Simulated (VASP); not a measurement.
OSZICAR of a VASP run on Sn (atoms displaced from the space group 141 structure):

**OSZICAR**
```
       N       E                     dE             d eps       ncg     rms          rms(c)
DAV:   1     0.117196217552E+03    0.11720E+03   -0.91584E+03   298   0.797E+02
DAV:   2     0.204914368562E+01   -0.11515E+03   -0.11346E+03   306   0.237E+02
DAV:   3    -0.141441352115E+01   -0.34636E+01   -0.34534E+01   324   0.457E+01
DAV:   4    -0.143371228382E+01   -0.19299E-01   -0.19297E-01   298   0.338E+00
DAV:   5    -0.143384211629E+01   -0.12983E-03   -0.12983E-03   222   0.294E-01    0.556E+00
DAV:   6    -0.769259925736E+00    0.66458E+00   -0.10712E+00   298   0.105E+01    0.248E+00
DAV:   7    -0.646633931814E+00    0.12263E+00   -0.48700E-01   308   0.697E+00    0.381E-01
DAV:   8    -0.645833837633E+00    0.80009E-03   -0.12283E-02   292   0.721E-01    0.542E-02
DAV:   9    -0.645842267627E+00   -0.84300E-05   -0.40850E-04   172   0.192E-01
   1 F= -.64584227E+00 E0= -.64584227E+00  d E =-.440123E-14
```

**Question.** Which electronic solver shows in the log?

**Answer.** It is blocked Davidson (ALGO = Normal, or the opening steps of other solvers). The INCAR had ALGO = Normal.

**Question.** Can the final energy be trusted as converged?

**Answer.** Only in the electronic loop: self-consistency was reached, but the cutoff of 150 eV (the base run has 300 eV) is too low for this element and the k-mesh is coarse, so the energy itself can't be trusted. It stopped with EDIFF = 1E-03, NELM = 100 (PBE GGA, plane waves, VASP's PBE PAW potentials (set 64)).

The structure comes from a computed database's Sn entry; how it stands against other phases isn't given here. The cell was not relaxed at this level, atoms are displaced from their ideal sites. The k-mesh is coarse (spacing up to 1.12 per Å, 2π included), so the numbers may not be converged in it. The run is one of a series of settings (EDIFF = 1E-03, ENCUT = 150, KPOINTS 2×2×2 Γ-centred mesh against the base run), some of them coarse on purpose.
